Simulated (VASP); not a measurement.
Level of theory: PBE GGA, VASP's PBE PAW potentials (set 64) (plane waves; VASP).

VASP ran on this input.

### POSCAR
```
ZnS
2.8021410
  0.0000000000   0.9999998655   0.9708736559
  0.9708736559   0.0000000000   0.9708736559
  0.9708736559   0.9999998655   0.0000000000
Zn S
1 1
Cart
  0.0000000000   0.0000000000   0.0000000000
  0.4854368279   0.4999999328   0.4854368279
```

**KPOINTS**
```
Automatic mesh
0
Gamma
8 8 8
0 0 0
```

### INCAR
```
SYSTEM = ZnS
PREC = Accurate
ENCUT = 480
EDIFF = 1E-7
NELM = 100
ALGO = Normal
LREAL = .FALSE.
LASPH = .TRUE.
ISMEAR = 0
SIGMA = 0.05
GGA = PE
LMAXMIX = 4
LWAVE = .FALSE.
LCHARG = .FALSE.
ISIF = 2
```

POTCAR, in this order: Zn S (PBE.64 set). Program: vasp_std.

Output

**OSZICAR**
```
       N       E                     dE             d eps       ncg     rms          rms(c)
DAV:   1     0.862254984514E+02    0.86225E+02   -0.87971E+03  1534   0.154E+03
DAV:   2    -0.122399870308E+01   -0.87449E+02   -0.83545E+02  1674   0.275E+02
DAV:   3    -0.719547784833E+01   -0.59715E+01   -0.59440E+01  1869   0.724E+01
DAV:   4    -0.727089740067E+01   -0.75420E-01   -0.75393E-01  1759   0.870E+00
DAV:   5    -0.727207615235E+01   -0.11788E-02   -0.11787E-02  1874   0.107E+00    0.646E+00
DAV:   6    -0.685782560706E+01    0.41425E+00   -0.95776E-01  2291   0.359E+01    0.503E+00
DAV:   7    -0.684316425267E+01    0.14661E-01   -0.32039E-01  1629   0.547E+00    0.257E+00
DAV:   8    -0.684267270398E+01    0.49155E-03   -0.55367E-03  1799   0.683E-01    0.736E-01
DAV:   9    -0.684299709309E+01   -0.32439E-03   -0.10169E-03  1760   0.323E-01    0.129E-01
DAV:  10    -0.684314180227E+01   -0.14471E-03   -0.17219E-04  1744   0.131E-01    0.594E-02
DAV:  11    -0.684316756397E+01   -0.25762E-04   -0.39401E-05  1669   0.810E-02    0.916E-03
DAV:  12    -0.684316895312E+01   -0.13892E-05   -0.28754E-06  1784   0.200E-02    0.589E-03
DAV:  13    -0.684316882210E+01    0.13102E-06   -0.33264E-07  1740   0.138E-02    0.461E-04
DAV:  14    -0.684316882356E+01   -0.14566E-08   -0.71766E-08  1150   0.244E-03
   1 F= -.68431688E+01 E0= -.68431688E+01  d E =-.490007E-11
```

OUTCAR:
```
------------------------ aborting loop because EDIFF is reached ----------------------------------------
  FORCE on cell =-STRESS in cart. coord.  units (eV):
  Direction    XX          YY          ZZ          XY          YZ          ZX
  --------------------------------------------------------------------------------------
  Total       -0.3417519     -0.6766654     -0.3417519     -0.0000000      0.0000000      0.0000000
  in kB      -13.2006755    -26.1372087    -13.2006755     -0.0000000      0.0000000      0.0000000
  external PRESSURE =     -17.5128532 kB  Pullay stress =       0.0000000 kB
  volume of cell :       41.48
      direct lattice vectors                 reciprocal lattice vectors
     0.000000000  2.802140623  2.720524877    -0.183788064  0.178435014  0.183788064
     2.720524877  0.000000000  2.720524877     0.183788064 -0.178435014  0.183788064
     2.720524877  2.802140623  0.000000000     0.183788064  0.178435014 -0.183788064
  FREE ENERGIE OF THE ION-ELECTRON SYSTEM (eV)
  ---------------------------------------------------
  free  energy   TOTEN  =        -6.8431688236 eV

  energy  without entropy=       -6.8431688236  energy(sigma->0) =       -6.84316882
```
(Selected blocks of OUTCAR.)

OUTCAR:
```
 val. band max:        1.6881101370   @ k =   0.0000   0.0000   0.0000

 cond. band min:       3.5475527437   @ k =   0.0000   0.0000   0.0000


 Fermi energy:         1.8938312878

 k-point     1 :       0.0000    0.0000    0.0000
  band No.  band energies     occupation
      1     -11.1489      2.00000
      2      -4.5106      2.00000
      3      -4.4934      2.00000
      4      -4.4934      2.00000
      5      -4.0629      2.00000
      6      -4.0568      2.00000
      7       1.5828      2.00000
      8       1.6881      2.00000
      9       1.6881      2.00000
     10       3.5476      0.00000
     11       8.0833      0.00000
     12       8.0833      0.00000
     13       8.0860      0.00000

 k-point     2 :       0.1250    0.0000   -0.0000
  band No.  band energies     occupation
      1     -11.0421      2.00000
      2      -4.4991      2.00000
      3      -4.4816      2.00000
      4      -4.4742      2.00000
      5      -4.0633      2.00000
      6      -4.0590      2.00000
      7       0.5661      2.00000
      8       1.4780      2.00000
      9       1.5612      2.00000
     10       4.3767      0.00000
     11       7.9450      0.00000
     12       8.3229      0.00000
     13       8.3300      0.00000

 k-point     3 :       0.2500    0.0000   -0.0000
  band No.  band energies     occupation
      1     -10.7647      2.00000
      2      -4.4525      2.00000
      3      -4.4336      2.00000
      4      -4.4314      2.00000
      5      -4.0587      2.00000
      6      -4.0575      2.00000
      7      -1.0658      2.00000
      8       1.1667      2.00000
      9       1.2828      2.00000
     10       4.9709      0.00000
     11       8.4088      0.00000
     12       8.6868      0.00000
     13       8.7317      0.00000

 k-point     4 :       0.3750    0.0000   -0.0000
  band No.  band energies     occupation
      1     -10.4525      2.00000
      2      -4.4169      2.00000
      3      -4.3967      2.00000
...
```

The compound is ZnS in the zinc blende structure. This cell was strained or had an atom moved on purpose.
